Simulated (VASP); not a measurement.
A cell of Sn (beta) near equilibrium:

```
Sn
1.0
   -2.96312     2.96312     1.61388
    2.96312    -2.96312     1.61388
    2.96312     2.96312    -1.61388
Sn
2
Direct
  0.25000   0.75000   0.50000
  0.00000   0.00000   0.00000
```

Level of theory: PBE GGA, VASP's PBE PAW potentials (set 64) (plane waves; VASP).

```tsv
run	ΔE (meV/atom)	σxx	σyy	σzz	largest shear component, with its sign (GPa)	largest force (eV/Å)
as it is	0.0	0.03	0.03	0.05	0.00	0.000
after one change	4.2	2.40	0.51	0.38	0.00	0.066
```
Stress is in GPa, positive when the cell is compressed.

**Question.** Which change was made?
A) uniaxial strain of -2.0 % along x
B) uniaxial strain of +1.0 % along y
C) uniaxial strain of +3.0 % along x
D) atom 1 (Sn) moved by -0.100 Å along x

**Answer.** A, uniaxial strain of -2.0 % along x

The crystal is elemental tin in the beta structure.
